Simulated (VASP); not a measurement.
OSZICAR of a VASP run on Na2S (antifluorite):

OSZICAR:
```
       N       E                     dE             d eps       ncg     rms          rms(c)
DAV:   1     0.145915761613E+03    0.14592E+03   -0.10705E+04   448   0.154E+03
DAV:   2     0.222660631597E+00   -0.14569E+03   -0.14338E+03   484   0.380E+02
DAV:   3    -0.100405622530E+02   -0.10263E+02   -0.10231E+02   568   0.990E+01
DAV:   4    -0.101953733438E+02   -0.15481E+00   -0.15474E+00   556   0.132E+01
DAV:   5    -0.101988602653E+02   -0.34869E-02   -0.34868E-02   544   0.190E+00    0.419E+00
DAV:   6    -0.939610916061E+01    0.80275E+00   -0.15829E+00   600   0.779E+00    0.377E+00
DAV:   7    -0.932012390910E+01    0.75985E-01   -0.31785E-01   502   0.334E+00    0.235E+00
DAV:   8    -0.932653520161E+01   -0.64113E-02   -0.13679E-02   472   0.143E+00    0.266E-01
DAV:   9    -0.932762662890E+01   -0.10914E-02   -0.33377E-03   580   0.707E-01    0.136E-01
DAV:  10    -0.932784406348E+01   -0.21743E-03   -0.60764E-04   454   0.185E-01    0.563E-02
DAV:  11    -0.932786945871E+01   -0.25395E-04   -0.74554E-05   460   0.127E-01    0.398E-02
DAV:  12    -0.932787398954E+01   -0.45308E-05   -0.18994E-05   478   0.263E-02    0.291E-02
DAV:  13    -0.932787336506E+01    0.62447E-06   -0.85587E-07   592   0.552E-03    0.783E-03
DAV:  14    -0.932787316705E+01    0.19802E-06   -0.26482E-07   452   0.264E-03    0.213E-04
DAV:  15    -0.932787318016E+01   -0.13110E-07   -0.50531E-09   248   0.569E-04
   1 F= -.43497463E+01 E0= -.43497463E+01  d E =-.434975E+01
```

Which electronic solver shows in the log?

It is blocked Davidson (ALGO = Normal, or the opening steps of other solvers). The INCAR had ALGO = Normal.

Can the final energy be trusted as converged?

Self-consistency was reached. It stopped with EDIFF = 1E-7, NELM = 100, NSW = 40 and EDIFFG = -0.01 after 1 ionic step (PBE GGA, plane waves, VASP's PBE PAW potentials (set 64)).

The compound is Na2S in the antifluorite structure. It was relaxed first under an external pressure of 15 GPa, and this run keeps that pressure (PSTRESS = 150). The F in the last line is therefore the enthalpy, with the pressure–volume term added; the energy itself is that of the last DAV line, -9.3279 eV.
